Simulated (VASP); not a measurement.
A run of VASP 6.6.1 is set up as follows.

The input POSCAR:

```
IrS
1.0
    3.4896986500      0.0000000000      0.0000000000
   -1.7448493200      3.0221676800      0.0000000000
    0.0000000000      0.0000000000      4.3456873700
Ir S
1 1
Direct
    0.0000000000      0.0000000000      0.5000000000
    0.6666666700      0.3333333300      0.0000000000
```

File INCAR.step1:

```
ALGO     = Normal         # electronic algorithm
EDIFF    = 1E-5           # SCF threshold, eV
ENCUT    = 520            # plane-wave cutoff, eV
GGA      = PE             # functional
ISIF     = 2              # what is computed and relaxed
ISMEAR   = -1             # smearing method
LASPH    = True           # aspherical terms in the spheres
LCHARG   = False          # write CHGCAR
LREAL    = False          # projectors in reciprocal space
LWAVE    = True           # write WAVECAR
NELM     = 60             # most SCF steps
PREC     = Accurate       # precision mode
SIGMA    = 0.05           # smearing width, eV
```

Contents of INCAR.step2:

```
AEXX     = 0.05           # exact-exchange fraction
ALGO     = Normal         # electronic algorithm
EDIFF    = 1E-6           # SCF threshold, eV
ENCUT    = 520            # plane-wave cutoff, eV
GGA      = PE             # functional
HFRCUT   = -1           
ISIF     = 2              # what is computed and relaxed
ISMEAR   = -1             # smearing method
ISTART   = 1            
LASPH    = True           # aspherical terms in the spheres
LCHARG   = False          # write CHGCAR
LHFCALC  = True           # exact exchange
LREAL    = False          # projectors in reciprocal space
LWAVE    = False          # write WAVECAR
NELM     = 60             # most SCF steps
PREC     = Accurate       # precision mode
PRECFOCK = Fast         
SIGMA    = 0.05           # smearing width, eV
```

File KPOINTS:

```
k-points
0
Gamma
  5 5 3
```

Potentials or basis: VASP PAW PBE potentials, release 64 (Ir, S).

Command:

```sh
$ cat potpaw_PBE.64/Ir/POTCAR potpaw_PBE.64/S/POTCAR > POTCAR
$ cp INCAR.step1 INCAR
$ mpirun -np 1 vasp_std > vasp.out
$ cp INCAR.step2 INCAR
$ mpirun -np 1 vasp_std > vasp.out
```

Question: Estimate the band gap on the k mesh.

Answer: None (metal or under the smearing width).

Question: What does it give for the pressure?

Answer: -28.6 GPa.

Stress tensor (GPa, compression positive):
```
-24.36   0.00   0.00
  0.00 -24.36   0.00
  0.00   0.00 -37.15
```

Caveat: the k mesh is coarse (spacing up to 0.48 Å⁻¹), so the values aren't converged, least of all with exact exchange; the pressure on the cell as given is tens of GPa; the PAW data sets were made with another functional, which shifts forces and pressure a little. Spin-orbit coupling is left out, which matters for the levels of Ir.

Time and hardware: the PBE0(alpha) single point behind this (2 atoms in its input) took 3.4 min (wall time) on one MPI rank of Intel Xeon 6975P-C (Granite Rapids). The host was shared, so the time is rough.
